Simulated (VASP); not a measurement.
The input files of a VASP run:

**KPOINTS**
```
Automatic
0
Gamma
9 9 9
0 0 0
```

### POSCAR
```
Sn
1.0
  0.0000000000   3.2948956935   3.2948956935
  3.2948956935   0.0000000000   3.2948956935
  3.2948956935   3.2948956935   0.0000000000
Sn
2
Cartesian
  0.0000000000   0.0000000000   0.0000000000
  1.6474478468   1.6474478468   1.6474478468
```

### INCAR
```
AGGAC=0.0
ALGO=Normal
EDIFF=1E-6
EDIFFG=-0.01
ENCUT=520
GGA=MK
IBRION=2
ISIF=3
ISMEAR=1
LASPH=.True.
LCHARG=.False.
LMAXMIX=4
LREAL=.False.
LUSE_VDW=.True.
LWAVE=.False.
NELM=100
NSW=60
PARAM1=0.1234
PARAM2=1.0
PREC=Accurate
SIGMA=0.1
SYSTEM=Sn
```

POTCAR, in this order: Sn_d (PBE.64 set). Program: vasp_std.

Write an equivalent input for Quantum ESPRESSO's pw.x.

One equivalent input (not run):
```
&CONTROL
  calculation = 'vc-relax'
  pseudo_dir = './pseudo'
  outdir = './out'
  tprnfor = .true.
  tstress = .true.
  nstep = 60
  forc_conv_thr = 0.00039
/
&SYSTEM
  ibrav = 0
  nat = 2
  ntyp = 1
  ecutwfc = 72
  occupations = 'smearing'
  smearing = 'methfessel-paxton'
  degauss = 0.00735
  input_dft = 'vdw-df-ob86'
/
&ELECTRONS
  conv_thr = 7.3e-08
  electron_maxstep = 100
/
&IONS
/
&CELL
/
ATOMIC_SPECIES
  Sn 118.710 Sn.upf
CELL_PARAMETERS angstrom
     0.0000000    3.2948957    3.2948957
     3.2948957    0.0000000    3.2948957
     3.2948957    3.2948957    0.0000000
ATOMIC_POSITIONS crystal
  Sn   0.0000000  0.0000000  0.0000000
  Sn   0.2500000  0.2500000  0.2500000
K_POINTS automatic
  9 9 9 0 0 0
```
Limits of the translation: the potentials are each code's own (VASP's PAW set, PseudoDojo norm-conserving files in pw.x), so ENCUT and ecutwfc are chosen apart and not converted; conv_thr bounds pw.x's estimated SCF error, while EDIFF bounds the energy change between steps; forc_conv_thr acts on force components and is met together with etot_conv_thr.

The compound is Sn in the diamond structure, grey tin, stable below 13 °C. It was relaxed first. The start is the result of an earlier pass.
